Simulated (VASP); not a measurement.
## W: interstitial C from one void to a neighbouring one

Aim: the barrier for one hop in W: interstitial C from one void to a neighbouring one.

Method: PBEsol; plane waves and PAW (W), in the first sound run; inputs show where later runs differ, in VASP 6.6.1.

### 1. The host crystal

Symmetry: Im-3m, No. 229, cubic system. Conventional cell: a = 3.160 Å, b = 3.160 Å, c = 3.160 Å, α = 90.00°, β = 90.00°, γ = 90.00°. Nearest to W lie 8 W at 2.74 Å.

### 2. Relax the host

Cell and atoms are relaxed first, so that later runs start from this functional's own cell.

Input file INCAR:

```
SYSTEM = W
PREC = Accurate
ENCUT = 400
EDIFF = 1E-06
NELM = 120
ISMEAR = 1
SIGMA = 0.15
LREAL = .FALSE.
ALGO = Normal
GGA = PS
NBANDS = 9
LASPH = .TRUE.
LORBIT = 11
LWAVE = .FALSE.
LCHARG = .FALSE.
KPAR = 6
IBRION = 2
NSW = 40
ISIF = 3
EDIFFG = -0.02
POTIM = 0.4
```

Input file POSCAR:

```
W
1.0
   -1.5800000000      1.5800000000      1.5800000000
    1.5800000000     -1.5800000000      1.5800000000
    1.5800000000      1.5800000000     -1.5800000000
W
1
Direct
    0.0000000000      0.0000000000      0.0000000000
```

Input file KPOINTS:

```
Automatic mesh
0
Gamma
15 15 15
0 0 0
```

The projector-augmented-wave data sets are W (PBE family, release 64).

The run is started by

```sh
mpirun -np 6 vasp_std
```

The log of the run:

```text
[banner, memory and clock lines left out]
running    6 mpi-ranks, on    1 nodes
 distrk:  each k-point on    1 cores,    6 groups
 distr:  one band on    1 cores,    1 groups

 POSCAR found type information on POSCAR W
 POSCAR found :  1 types and       1 ions
|                                                                             |
|           W    W    AA    RRRRR   N    N  II  N    N   GGGG   !!!           |
|           W    W   A  A   R    R  NN   N  II  NN   N  G    G  !!!           |
|           W    W  A    A  R    R  N N  N  II  N N  N  G       !!!           |
|           W WW W  AAAAAA  RRRRR   N  N N  II  N  N N  G  GGG   !            |
|           WW  WW  A    A  R   R   N   NN  II  N   NN  G    G                |
|           W    W  A    A  R    R  N    N  II  N    N   GGGG   !!!           |
|                                                                             |
|     For optimal performance we recommend to set                             |
|       NCORE = 2 up to number-of-cores-per-socket                            |
|     NCORE specifies how many cores store one orbital (NPAR=cpu/NCORE).      |
|     This setting can greatly improve the performance of VASP for DFT.       |
|     The default, NCORE=1 might be grossly inefficient on modern             |
|     multi-core architectures or massively parallel machines. Do your        |
|     Unfortunately you need to use the default for GW and RPA                |
|     calculations (for HF NCORE is supported but not extensively tested      |
|     yet).                                                                   |
|                                                                             |

|                                                                             |
|               ----> ADVICE to this user running VASP <----                  |
|                                                                             |
|     You enforced a specific xc type in the INCAR file but a different       |
|     [... a line on the potential file left out ...]
|     I HOPE YOU KNOW WHAT YOU ARE DOING!                                     |
|                                                                             |

 LDA part: xc-table for (Slater+PW92), standard interpolation
 POSCAR, INCAR and KPOINTS ok, starting setup
 FFT: planning ... GRIDC
 FFT: planning ... GRID_SOFT
 FFT: planning ... GRID
 WAVECAR not read
 entering main loop
       N       E                     dE             d eps       ncg     rms          rms(c)
DAV:   1     0.200135942424E+01    0.20014E+01   -0.25516E+03  2208   0.461E+02
DAV:   2    -0.143225839079E+02   -0.16324E+02   -0.15673E+02  2503   0.115E+02
DAV:   3    -0.146075107771E+02   -0.28493E+00   -0.28413E+00  2493   0.119E+01
DAV:   4    -0.146082063295E+02   -0.69555E-03   -0.69551E-03  2529   0.653E-01
DAV:   5    -0.146082081721E+02   -0.18425E-05   -0.18433E-05  2465   0.290E-02    0.214E+01
DAV:   6    -0.140854229902E+02    0.52279E+00   -0.39463E-01  2339   0.400E+00    0.105E+01
DAV:   7    -0.138831529759E+02    0.20227E+00   -0.45658E-01  2452   0.417E+00    0.297E-01
DAV:   8    -0.138809959386E+02    0.21570E-02   -0.23746E-03  2324   0.356E-01    0.108E-01
DAV:   9    -0.138808105074E+02    0.18543E-03   -0.16362E-04  2644   0.605E-02    0.139E-02
DAV:  10    -0.138808113703E+02   -0.86294E-06   -0.97278E-06  2436   0.218E-02
   1 F= -.13880811E+02 E0= -.13881186E+02  d E =-.138808E+02
 curvature:   0.00 expect dE= 0.000E+00 dE for cont linesearch  0.000E+00
 trial: gam= 0.00000 g(F)=  0.166E-63 g(S)=  0.258E-01 ort = 0.000E+00 (trialstep = 0.100E+01)
 search vector abs. value=  0.258E-01
 bond charge predicted
       N       E                     dE             d eps       ncg     rms          rms(c)
DAV:   1    -0.138749947639E+02    0.58157E-02   -0.10256E+00  2175   0.743E+00    0.323E+00
DAV:   2    -0.138611043269E+02    0.13890E-01   -0.12363E-02  2461   0.810E-01    0.145E+00
DAV:   3    -0.138566417542E+02    0.44626E-02   -0.10634E-02  2794   0.656E-01    0.262E-02
DAV:   4    -0.138566823392E+02   -0.40585E-04   -0.69161E-05  2409   0.556E-02    0.195E-02
DAV:   5    -0.138567174273E+02   -0.35088E-04   -0.62881E-05  2491   0.380E-02    0.469E-03
DAV:   6    -0.138567174179E+02    0.93578E-08   -0.43809E-07  1983   0.531E-03
   2 F= -.13856717E+02 E0= -.13856835E+02  d E =0.240940E-01
 trial-energy change:    0.024094  1 .order    0.024772   -0.025773    0.075317
 step:   0.2627(harm=  0.2549)  dis= 0.00000  next Energy=   -13.884210 (dE=-0.340E-02)
 bond charge predicted
       N       E                     dE             d eps       ncg     rms          rms(c)
DAV:   1    -0.138940728284E+02   -0.37355E-01   -0.54206E-01  2174   0.526E+00    0.239E+00
DAV:   2    -0.138865614025E+02    0.75114E-02   -0.73903E-03  2437   0.648E-01    0.107E+00
DAV:   3    -0.138842516156E+02    0.23098E-02   -0.56400E-03  2785   0.468E-01    0.278E-02
DAV:   4    -0.138842614798E+02   -0.98642E-05   -0.33276E-05  2358   0.392E-02    0.135E-02
DAV:   5    -0.138842746589E+02   -0.13179E-04   -0.41500E-05  2427   0.297E-02    0.349E-03
DAV:   6    -0.138842748221E+02   -0.16323E-06   -0.23654E-07  1568   0.401E-03
   3 F= -.13884275E+02 E0= -.13884593E+02  d E =-.346345E-02
 curvature:  -0.13 expect dE=-0.617E-06 dE for cont linesearch -0.617E-06
 trial: gam=-0.01352 g(F)=  0.425E-64 g(S)=  0.484E-05 ort = 0.353E-03 (trialstep = 0.853E+00)
 search vector abs. value=  0.101E-08
 reached required accuracy - stopping structural energy minimisation
```

Elapsed: 8.6 s, on 6 MPI ranks of AMD EPYC 7R43, shared host; peak memory 0.6 GiB; 46 s of CPU time.

The logs omit lines about the potential files and the build; timing stands in the text.

Parts of OUTCAR (step 2):

```text
ion  position               nearest neighbor table
   1  0.000  0.000  0.000-

  LATTYP: Found a body centered cubic cell.
 ALAT       =     3.1600000000

 Subroutine GETGRP returns: Found 48 space group operations
 (whereof 48 operations were pure point group operations)

The static configuration has the point symmetry O_h .

 Found    120 irreducible k-points:

   k-points           NKPTS =    120   k-points in BZ     NKDIM =    120   number of bands    NBANDS=      9

   dimension x,y,z NGX =    18 NGY =   18 NGZ =   18
   dimension x,y,z NGXF=    36 NGYF=   36 NGZF=   36

   ENCUT  =  400.0 eV  29.40 Ry    5.42 a.u.   4.46  4.46  4.46*2*pi/ulx,y,z

   NELECT =       6.0000    total number of electrons

 k-points in reciprocal lattice and weights: Automatic mesh
   0.00000000  0.00000000  0.00000000       0.000
   0.06666667  0.00000000  0.00000000       0.004
   0.13333333  0.00000000  0.00000000       0.004
   0.20000000  0.00000000  0.00000000       0.004
   0.26666667  0.00000000  0.00000000       0.004
   0.33333333  0.00000000  0.00000000       0.004
   0.40000000  0.00000000  0.00000000       0.004
   0.46666667  0.00000000  0.00000000       0.004
   0.06666667  0.06666667  0.00000000       0.007
[...]
-0.46666667 -0.46666667  0.40000000       0.002
  -0.46666667  0.46666667  0.46666667       0.002

 average (electrostatic) potential at core
       1 -37.4712

 E-fermi :   7.8442

 k-point     1 :       0.0000    0.0000    0.0000
  band No.  band energies     occupation
      1      -1.8786      2.00000
      2       6.5797      2.00000
      3       6.5797      2.00000
      4       6.5797      2.00000
      5      10.1191     -0.00000
      6      10.1191     -0.00000
      7      23.2023      0.00000
      8      23.2023      0.00000
      9      23.2023      0.00000

 k-point     2 :       0.0667    0.0000    0.0000
  band No.  band energies     occupation
      1      -1.6642      2.00000
      2       6.4469      2.00000
      3       6.5502      2.00000
      4       6.7945      2.00000
      5       9.9121     -0.00000
      6      10.1229     -0.00000
      7      23.3873      0.00000
      8      23.5766      0.00000
      9      23.7344      0.00000

 k-point     3 :       0.1333    0.0000    0.0000
  band No.  band energies     occupation
      1      -1.0540      2.00000
      2       6.0920      2.00000
      3       6.4088      2.00000
      4       7.4286      2.00064
      5       9.5341     -0.00000
      6      10.1477     -0.00000
      7      23.7948      0.00000
      8      24.6517      0.00000
      9      24.9709      0.00000

  Total       -0.0064654     -0.0064654     -0.0064654     -0.0000000     -0.0000000      0.0000000
  in kB       -0.6660781     -0.6660781     -0.6660781     -0.0000000     -0.0000000      0.0000000
  external PRESSURE =      -0.6660781 kB  Pullay stress =       0.0000000 kB

  energy-cutoff  :      400.00
  volume of cell :       15.55
      direct lattice vectors                 reciprocal lattice vectors
    -1.572440825  1.572440825  1.572440825     0.000000000  0.317976990  0.317976990
     1.572440825 -1.572440825  1.572440825     0.317976990  0.000000000  0.317976990
     1.572440825  1.572440825 -1.572440825     0.317976990  0.317976990  0.000000000

 POSITION                                       TOTAL-FORCE (eV/Angst)
 -----------------------------------------------------------------------------------
      0.00000     -0.00000      0.00000        -0.000000     -0.000000     -0.000000
 -----------------------------------------------------------------------------------
    total drift:                                0.000000     -0.000000      0.000000

  FREE ENERGIE OF THE ION-ELECTRON SYSTEM (eV)
  ---------------------------------------------------
  free  energy   TOTEN  =       -13.8842748221 eV

  energy  without entropy=      -13.8852282014  energy(sigma->0) =      -13.88459262

 reached required accuracy - stopping structural energy minimisation

 total charge
# of ion       s       p       d       tot
------------------------------------------
    1        0.682   0.744   4.215   5.641

[... 3 further parts left out ...]
```

CONTCAR:

```
W
   1.00000000000000
    -1.5724408250949917    1.5724408250949917    1.5724408250949917
     1.5724408250949917   -1.5724408250949917    1.5724408250949917
     1.5724408250949917    1.5724408250949917   -1.5724408250949917
  W
     1
Direct
     0.0000000000000000    0.0000000000000000    0.0000000000000000
```

The PAW data sets were made with PBE, which is usual practice but a small mismatch for other functionals. The data set W keeps the semicore shell frozen, which is cheaper and a little less accurate. The run keeps the 48 symmetry operations of its start, so it cannot find a distortion of lower symmetry.

Step by step:

```csv
step,energy less that of the first step (eV),largest force (eV/Å),pressure (GPa),volume (Å³)
1,0.0000,0.0000,-4.79,15.78
2,0.0241,0.0000,14.80,14.93
3,-0.0035,0.0000,-0.07,15.55
```

```csv
"conventional cell, symmetrised",before,after,change
a (Å),3.160,3.145,-0.5 %
b (Å),3.160,3.145,-0.5 %
c (Å),3.160,3.145,-0.5 %
volume (Å³/atom),15.78,15.55,-1.4 %
```

The relaxed structure:

```
W
1.0
    -1.57244    1.57244    1.57244
     1.57244   -1.57244    1.57244
     1.57244    1.57244   -1.57244
W
1
Cartesian
  0.0000 0.0000 0.0000
```

Numbers from this step:

```yaml
electronic_cycles: 22
electrons: 6
free_energy_toten: -13.88 eV
energy_at_zero_smearing: -13.88 eV
fermi_energy: 7.844 eV
metallic: yes
```

The run ended after 3 ionic steps, 0.003 eV below its first step, once forces and stress met EDIFFG = -0.02.

(Continued in part 2 of 5.)

[Lines on the potential files, build, host, timing and source positions are cut from VASP's logs without a mark.]

[Logs are printed without paths, hosts, clocks, repeated set-up lines and the standing remarks that a program may print on its own settings, such as how far it seeks lower states.]

[Hosts, paths, dates, database ids (printed as entryN), source tags and the programs' standing remarks are cut or masked in the printed files.]

[Runs that stopped without an error message from VASP are left out.]
